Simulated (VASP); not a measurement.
# CrB: equation of state with PBE

CrB:

```
Cr B
1.0
     0.00000    2.07968    2.07968
     2.07968    0.00000    2.07968
     2.07968    2.07968    0.00000
Cr B
1 1
Direct
  0.50000 0.50000 0.50000
  0.00000 0.00000 0.00000
```

The cell was built by a generator and needn't be a form met in nature.

```json
{
  "Program": "VASP 6.6.1",
  "Task": "equation of state",
  "Functional": "PBE",
  "Potentials or basis": "VASP PAW PBE potentials, release 64 (Cr_pv, B)",
  "Cutoff": "520 eV",
  "k mesh": "11 × 11 × 11",
  "Occupations": "fermi-dirac, width 0.05 eV",
  "Spin": "collinear spin, ferromagnetic start",
  "Starting moments": "[3.0, 0.0] μB"
}
```

```
Equilibrium volume                      : 8.99 Å³/atom
Bulk modulus                            : 259 GPa
Pressure derivative of the bulk modulus : 4.1
```

Energy against volume, from the lowest point:
| volume (Å³/atom) | energy (meV/atom) |
| --- | --- |
| 8.455 | 28.72 |
| 8.635 | 12.26 |
| 8.815 | 2.91 |
| 8.995 | 0.00 |
| 9.175 | 2.89 |
| 9.355 | 11.04 |
| 9.534 | 23.91 |

All runs of the series together: 2.8 min on 1 thread of Intel(R) Xeon(R) Platinum 8488C (Sapphire Rapids) (shared host).
